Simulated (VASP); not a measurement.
```
CELL_PARAMETERS angstrom
      0.00000     3.17433     3.17433
      3.17433     0.00000     3.17433
      3.17433     3.17433     0.00000
ATOMIC_POSITIONS crystal
  K  0.25000 0.25000 0.25000
  K  0.75000 0.75000 0.75000
  O  0.00000 0.00000 0.00000
```

Method: PBEsol GGA, VASP's PBE PAW potentials (set 64) (plane waves; VASP 6.6.1). Numerical set-up: 520 eV cut-off, 6×6×6 Γ-centred mesh, Gaussian smearing of 0.050 eV, potentials K_sv O.

Problem. Estimate the energy per atom (σ→0), band gap (on the k-mesh) with the smallest direct gap where there is one.

Solution. 
| Item | Value |
|---|---|
| band gap (on the k-mesh) | 1.84 eV |
| smallest direct gap (on the k-mesh) | 2.38 eV |
| energy per atom (σ→0) | -3.554 eV/atom |

The compound is K2O in the antifluorite structure. It was relaxed first. The start is the result of an earlier pass.
